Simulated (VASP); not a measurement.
# AsP in VASP: single point with HSE06

Aim: the single point of AsP with HSE06.

All numbers are computed with VASP 6.6.1; they aren't measurements. Logs are shortened: lines on timing, memory, paths and dates and some standing lists are left out, and cuts for length are marked.

## 1. The cell of the first run

The cell holds a slab with vacuum, 2 atoms: a = 3.381 Å, b = 3.381 Å, c = 25.800 Å, α = 90.00°, β = 90.00°, γ = 120.00°.

## 2. Single point, HSE06

The input, POSCAR:

```
AsP
1.0
    3.3805449795      0.0000000000      0.0000000000
   -1.6902724897      2.9276378309      0.0000000000
    0.0000000000      0.0000000000     25.8000000000
P As
1 1
Direct
    0.3333333333      0.6666666667      0.5256583182
    0.6666666667      0.3333333333      0.4743416818
```

The input, INCAR.step1:

```
ALGO = Normal
DIPOL = 0.5 0.5 0.500
EDIFF = 1E-5
ENCUT = 520
GGA = PE
IDIPOL = 3
ISIF = 2
ISMEAR = 0
LASPH = True
LDIPOL = True
LREAL = False
LUSENCCL = False
LWAVE = True
NBANDS = 12
NELM = 60
PREC = Accurate
SIGMA = 0.01
```

The input, INCAR.step2:

```
ALGO = Normal
DIPOL = 0.5 0.5 0.500
EDIFF = 1E-7
ENCUT = 520
GGA = PE
HFSCREEN = 0.2079
IDIPOL = 3
ISIF = 2
ISMEAR = 0
ISTART = 1
LASPH = True
LCHARG = True
LDIPOL = True
LELF = True
LHFCALC = True
LREAL = False
LUSENCCL = False
LVACPOTAV = True
LVHAR = True
LWAVE = False
NBANDS = 12
NELM = 60
PREC = Accurate
PRECFOCK = Normal
SIGMA = 0.01
```

The input, KPOINTS:

```
k-points
0
Gamma
  6 6 1
```

Potentials or basis: VASP PAW PBE potentials, release 64 (P, As).

Launch:

```sh
> cat potpaw_PBE.64/P/POTCAR potpaw_PBE.64/As/POTCAR > POTCAR
> cp INCAR.step1 INCAR
> mpirun -np 1 vasp_std > vasp.out
> cp INCAR.step2 INCAR
> mpirun -np 1 vasp_std > vasp.out
```

OUTCAR:

```text
EDIFF = 1E-7
   ENCUT = 520
   GGA = PE
   HFSCREEN = 0.2079
   ISIF = 2
   ISMEAR = 0
   ISTART = 1
   LASPH = True
   LHFCALC = True
   LREAL = False
   NELM = 60
   PREC = Accurate
   PRECFOCK = Normal

 ion  position               nearest neighbor table
   1  0.333  0.667  0.526-   2 2.36   2 2.36   2 2.36
   2  0.667  0.333  0.474-   1 2.36   1 2.36   1 2.36

  LATTYP: Found a hexagonal cell.
 ALAT       =     3.3805449795
 C/A-ratio  =     7.6319055526

  Lattice vectors:

 A1 = (   3.3805449795,   0.0000000000,   0.0000000000)
 A2 = (  -1.6902724897,   2.9276378309,   0.0000000000)
 A3 = (   0.0000000000,   0.0000000000,  25.8000000000)

Analysis of symmetry for initial positions (statically):
=====================================================================
 Subroutine PRICEL returns:
 Original cell was already a primitive cell.

 Routine SETGRP: Setting up the symmetry group for a
 hexagonal supercell.

 Subroutine GETGRP returns: Found  6 space group operations
 (whereof  6 operations were pure point group operations)
 out of a pool of 24 trial point group operations.

The static configuration has the point symmetry C_3v.

Analysis of symmetry for dynamics (positions and initial velocities):
=====================================================================
 Subroutine PRICEL returns:
 Original cell was already a primitive cell.

 Routine SETGRP: Setting up the symmetry group for a
 hexagonal supercell.

 Subroutine GETGRP returns: Found  6 space group operations
 (whereof  6 operations were pure point group operations)
 out of a pool of 24 trial point group operations.

The dynamic configuration has the point symmetry C_3v.

 Subroutine INISYM returns: Found  6 space group operations
 (whereof  6 operations are pure point group operations),
 and found     1 'primitive' translations

----------------------------------------------------------------------------------------

                                     Primitive cell

  volume of cell :     255.3429

  direct lattice vectors                    reciprocal lattice vectors
     3.380544980  0.000000000  0.000000000     0.295810293  0.170786152 -0.000000000
    -1.690272490  2.927637831  0.000000000     0.000000000  0.341572304  0.000000000
     0.000000000  0.000000000 25.800000000     0.000000000 -0.000000000  0.038759690

  length of vectors
     3.380544980  3.380544979 25.800000000     0.341572304  0.341572304  0.038759690

  position of ions in fractional coordinates (direct lattice)
     0.333333333  0.666666667  0.525658318
     0.666666667  0.333333333  0.474341682

  ion indices of the primitive-cell ions
   primitive index   ion index
                 1           1
                 2           2

----------------------------------------------------------------------------------------

 KPOINTS: k-points

Automatic generation of k-mesh.
 Grid dimensions read from file:
 generate k-points for:    6    6    1

 Generating k-lattice:

  Cartesian coordinates                     Fractional coordinates (reciprocal lattice)
     0.049301715  0.028464359 -0.000000000     0.166666667  0.000000000  0.000000000
     0.000000000  0.056928717  0.000000000     0.000000000  0.166666667  0.000000000
     0.000000000 -0.000000000  0.038759690     0.000000000  0.000000000  1.000000000

  Length of vectors
     0.056928717  0.056928717  0.038759690

  Shift w.r.t. Gamma in fractional coordinates (k-lattice)
     0.000000000  0.000000000  0.000000000

 Subroutine IBZKPT returns following result:
 ===========================================

 Found      7 irreducible k-points:

 Following reciprocal coordinates:
            Coordinates               Weight
  0.000000  0.000000  0.000000      1.000000
  0.166667  0.000000  0.000000      6.000000
  0.333333  0.000000  0.000000      6.000000
  0.500000  0.000000  0.000000      3.000000
  0.166667  0.166667  0.000000      6.000000
  0.333333  0.166667  0.000000     12.000000
  0.333333  0.333333  0.000000      2.000000
   k-points           NKPTS =      7   k-points in BZ     NKDIM =     36   number of bands    NBANDS=     12
   number of dos      NEDOS =    301   number of ions     NIONS =      2
   total plane-waves  NPLWV = 150528
   dimension x,y,z NGX =    28 NGY =   28 NGZ =  192
   dimension x,y,z NGXF=    56 NGYF=   56 NGZF=  384
   ions per type =               1   1
   NGX,Y,Z   is equivalent  to a cutoff of  13.77, 13.77, 12.37 a.u.
   NGXF,Y,Z  is equivalent  to a cutoff of  27.54, 27.54, 24.74 a.u.
 SYSTEM =  unknown system
   PREC   = accura    normal or accurate (medium, high low for compatibility)
   ISTART =      1    job   : 0-new  1-cont  2-samecut
   ICHARG =      0    charge: 1-file 2-atom 10-const
   ISPIN  =      1    spin polarized calculation?
   LNONCOLLINEAR =      F non collinear calculations
   LSORBIT =      F    spin-orbit coupling
   LASPH  =      T    aspherical Exc in radial PAW
   ENCUT  =  520.0 eV  38.22 Ry    6.18 a.u.   6.29  6.29 47.97*2*pi/ulx,y,z
   NELM   =     60;   NELMIN=  2; NELMDL=  0     # of ELM steps
   EDIFF  = 0.1E-06   stopping-criterion for ELM
   LREAL  =      F    real-space projection
   EDIFFG = 0.1E-05   stopping-criterion for IOM
   NSW    =      0    number of steps for IOM
   IBRION =     -1    ionic relax: 0-MD 1-quasi-New 2-CG
   NFREE  =      0    steps in history (QN), initial steepest desc. (CG)
   ISIF   =      2    stress and relaxation
   ISYM   =      3    0-nonsym 1-usesym 2-fastsym
   POTIM  = 0.5000    time-step for ionic-motion
   TEBEG  =    0.0;   TEEND  =   0.0 temperature during run
   PSTRESS=    0.0 pullay stress
   NELECT =      10.0000    total number of electrons
   NUPDOWN=      -1.0000    fix difference up-down
   EMIN   =  10.00;   EMAX   =-10.00  energy-range for DOS
   EFERMI =   0.00;   METHOD = LEGACY
   ISMEAR =     0;   SIGMA  =   0.01  broadening in eV -4-tet -1-fermi 0-gaus
   EFERMI_NEDOS =   21; number of points for ismear=-14 and -15
   IALGO  =     38    algorithm
   IMIX   =      1    mixing-type and parameters
     AMIX     =   0.40;   BMIX     =  1.00
     AMIX_MAG =   1.60;   BMIX_MAG =  1.00
  volume/ion in A,a.u.               =     127.67       861.57
  Fermi-wavevector in a.u.,A,eV,Ry     =   0.555947  1.050588  4.205252  0.309077
  Thomas-Fermi vector in A             =   1.589903
   LORBIT       =      0    0 simple, 1 ext, 2 COOP (PROOUT), +10 PAW based schemes
   GGA     = PE    functional components
   LHFCALC =     T    Hartree Fock is set to
   PRECFOCK=normal    Normal, Fast or Accurate (Low or Medium for compatibility)
   ENCUT4O =  -1.0   cutoff for four orbital integrals eV
   NKREDX  =     1    reduce k-point grid by
   NKREDY  =     1    reduce k-point grid by
   NKREDZ  =     1    reduce k-point grid by
   AEXX    =    0.2500 exact exchange contribution
   HFSCREEN=    0.2079 screening length (either q_TF or 0.3 A-1)
   HFSCREENC=   0.2079 screening length for correlation (either q_TF or 0.3 A-1)
   ENCUTFOCK=  -1.0 apply spherical cutoff to Coloumb kernel
   IVDW    =     0    specifies the selected vdW correction
   LEPSILON=     F    determine dielectric tensor
   LRPA    =     F    only Hartree local field effects (RPA)
 non-spin polarized calculation
 Gauss-broadening in eV      SIGMA  =   0.01
  energy-cutoff  :      520.00
  volume of cell :      255.34
 maximum number of plane-waves:      6896
 NGX is ok and might be reduce to    28
  NGX = 20; NGY = 20; NGZ =150

 number of electron      10.0000000 magnetization

 dipolmoment           0.000000      0.000000      0.025419 electrons x Angstroem

 Free energy of the ion-electron system (eV)
  ---------------------------------------------------
  ext. energy  EPLUGINS =         0.00000000
  ---------------------------------------------------
  free energy    TOTEN  =       -11.91752660 eV

  energy without entropy =      -11.91752660  energy(sigma->0) =      -11.91752660

 E-fermi :  -4.2510     XC(G=0):  -1.7307

 val. band max:       -4.3764537921   @ k =   0.0000   0.0000   0.0000
 cond. band min:      -2.0021017693   @ k =   0.3333   0.0000   0.0000
 fundamental gap:      2.3743520228
 Fermi energy:        -4.2509643898

 k-point     1 :       0.0000    0.0000    0.0000
  band No.  band energies     occupation
      1     -20.0216      2.00000
      2     -12.1087      2.00000
      3      -5.2309      2.00000
      4      -4.3765      2.00000
      5      -4.3765      2.00000
      6      -0.4280      0.00000
      7       0.3118      0.00000
      8       0.3118      0.00000
      9       1.1015      0.00000
     10       1.5594      0.00000
     11       1.8656      0.00000
     12       2.2684      0.00000

 k-point     2 :       0.1667    0.0000    0.0000
  band No.  band energies     occupation
      1     -19.5515      2.00000
      2     -11.9000      2.00000
      3      -7.0527      2.00000
      4      -5.2102      2.00000
      5      -4.9948      2.00000
      6      -0.9696      0.00000
      7       1.1834      0.00000
      8       1.2555      0.00000
      9       1.8621      0.00000
     10       2.1395      0.00000
     11       2.4066      0.00000
     12       2.7664      0.00000

 k-point     3 :       0.3333    0.0000    0.0000
  band No.  band energies     occupation
      1     -18.2011      2.00000
      2     -12.6287      2.00000
      3      -8.9353      2.00000
      4      -6.3061      2.00000
      5      -5.1482      2.00000
      6      -2.0021      0.00000
      7       0.3786      0.00000
      8       1.6363      0.00000
      9       2.8611      0.00000
     10       3.3112      0.00000
     11       3.6739      0.00000
     12       4.1746      0.00000

 k-point     4 :       0.5000    0.0000    0.0000
  band No.  band energies     occupation
      1     -16.7841      2.00000
      2     -14.4499      2.00000
      3      -8.2669      2.00000
      4      -6.7230      2.00000
      5      -6.2133      2.00000
      6      -1.6762      0.00000
      7      -0.4773      0.00000
      8       1.5522      0.00000
      9       2.6194      0.00000
     10       5.1902      0.00000
     11       5.3245      0.00000
     12       5.7407      0.00000

 k-point     5 :       0.1667    0.1667    0.0000
  band No.  band energies     occupation
      1     -18.6341      2.00000
      2     -12.0596      2.00000
      3      -8.5145      2.00000
      4      -7.1703      2.00000
      5      -4.8451      2.00000
      6      -0.5509      0.00000
      7       0.4010      0.00000
      8       2.0294      0.00000
      9       2.5591      0.00000
     10       2.8620      0.00000
     11       3.1967      0.00000
     12       3.7190      0.00000

 k-point     6 :       0.3333    0.1667    0.0000
  band No.  band energies     occupation
      1     -16.9857      2.00000
      2     -13.8486      2.00000
      3      -8.8066      2.00000
      4      -7.7881      2.00000
      5      -5.6978      2.00000
      6      -0.9245      0.00000
      7       0.2628      0.00000
      8       1.3101      0.00000
      9       3.4900      0.00000
     10       4.3862      0.00000
     11       5.0017      0.00000
     12       5.3172      0.00000

 k-point     7 :       0.3333    0.3333    0.0000
  band No.  band energies     occupation
      1     -15.5640      2.00000
      2     -15.0677      2.00000
      3      -9.9563      2.00000
      4      -6.6761      2.00000
      5      -6.6574      2.00000
      6      -1.8224      0.00000
      7       1.4538      0.00000
      8       1.6160      0.00000
      9       4.6971      0.00000
     10       5.9373      0.00000
     11       6.4215      0.00000
     12       6.4485      0.00000

------------------------ aborting loop because EDIFF is reached ----------------------------------------

  FORCE on cell =-STRESS in cart. coord.  units (eV):
  Direction    XX          YY          ZZ          XY          YZ          ZX
  --------------------------------------------------------------------------------------
  -------------------------------------------------------------------------------------
  Total        0.5047904      0.5047904     -0.4893965      0.0000000      0.0000000      0.0000000
  in kB        3.1673634      3.1673634     -3.0707725      0.0000000      0.0000000      0.0000000
  external PRESSURE =       1.0879847 kB  Pullay stress =       0.0000000 kB

 VOLUME and BASIS-vectors are now :
 -----------------------------------------------------------------------------
  energy-cutoff  :      520.00
  volume of cell :      255.34
      direct lattice vectors                 reciprocal lattice vectors
     3.380544980  0.000000000  0.000000000     0.295810293  0.170786152 -0.000000000
    -1.690272490  2.927637831  0.000000000     0.000000000  0.341572304  0.000000000
     0.000000000  0.000000000 25.800000000     0.000000000 -0.000000000  0.038759690

 POSITION                                       TOTAL-FORCE (eV/Angst)
 -----------------------------------------------------------------------------------
     -0.00000      1.95176     13.56198        -0.000000     -0.000000     -0.362866
      1.69027      0.97588     12.23802         0.000000      0.000000      0.362866
 -----------------------------------------------------------------------------------
    total drift:                               -0.000000      0.000000     -0.000164

  FREE ENERGIE OF THE ION-ELECTRON SYSTEM (eV)
  ---------------------------------------------------
  free  energy   TOTEN  =       -11.9175266033 eV

  energy  without entropy=      -11.9175266033  energy(sigma->0) =      -11.91752660

 vacuum level on the upper side and lower side of the slab         1.904         1.445
```

Wall time 6.6 min (1 × NVIDIA H100 80GB with 1 thread of AMD EPYC 7R13 (Zen 3), shared host); peak memory 1.3 GiB.

Results:

| Item | Value |
| --- | --- |
| Free energy | -11.9175 eV |
| Largest force | 0.363 eV/Å |
| Band gap on the k mesh | 2.37 eV (least direct gap 3.15 eV) |

Forces on the atoms (eV/Å):
```
P    0.000  0.000 -0.363
As   0.000  0.000  0.363
```

Caveat: the PAW data sets were made with another functional, which shifts forces and pressure a little.
